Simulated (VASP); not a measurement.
Cd2C, 3 atoms in the cell. It takes space group P4/mmm (No. 123, tetragonal). Conventional cell: a = 4.107 Å, b = 4.107 Å, c = 3.120 Å, α = 90.00°, β = 90.00°, γ = 90.00°. Cd (site symmetry mmm) has 4 C at 2.58 Å and 4 Cd at 2.90 Å as nearest neighbours. Around C (site symmetry 4/mmm) lie 8 Cd at 2.58 Å. The cell was built by a generator and needn't be a form met in nature. The cell isn't the ideal one: species swapped into the Hg2Pt type (P4/mmm, No. 123).

| Property | Result |
| --- | --- |
| Program | VASP 6.6.1 |
| Task | single point |
| Functional | PBE |
| Potentials or basis | VASP PAW PBE potentials, release 64 (Cd, C) |
| Cutoff | 520 eV |
| k mesh | 12 × 12 × 14 |
| Occupations | gaussian, width 0.1 eV |
| Spin | no spin polarisation |
| Dipole correction | no |
| Further INCAR settings | ALGO = Fast; EDIFF = 1e-07; NBANDS = 21 |

Potentials or basis: VASP PAW PBE potentials, release 64 (Cd, C).

The run is started by

```bash
$ cat potpaw_PBE.64/Cd/POTCAR potpaw_PBE.64/C/POTCAR > POTCAR
$ mpirun -np 1 vasp_std > vasp.out
```

Hardware: 1 thread of Intel(R) Xeon(R) Platinum 8259CL CPU @ 2.50GHz (Skylake/Cascade Lake), with other jobs on the host.

Q: Estimate the wall time of this run.

A: It took 2.7 min on 1 thread of Intel(R) Xeon(R) Platinum 8259CL CPU @ 2.50GHz (Skylake/Cascade Lake), on a shared host, peak memory 0.33 GiB. Counts: scf iterations 14, k points 224.
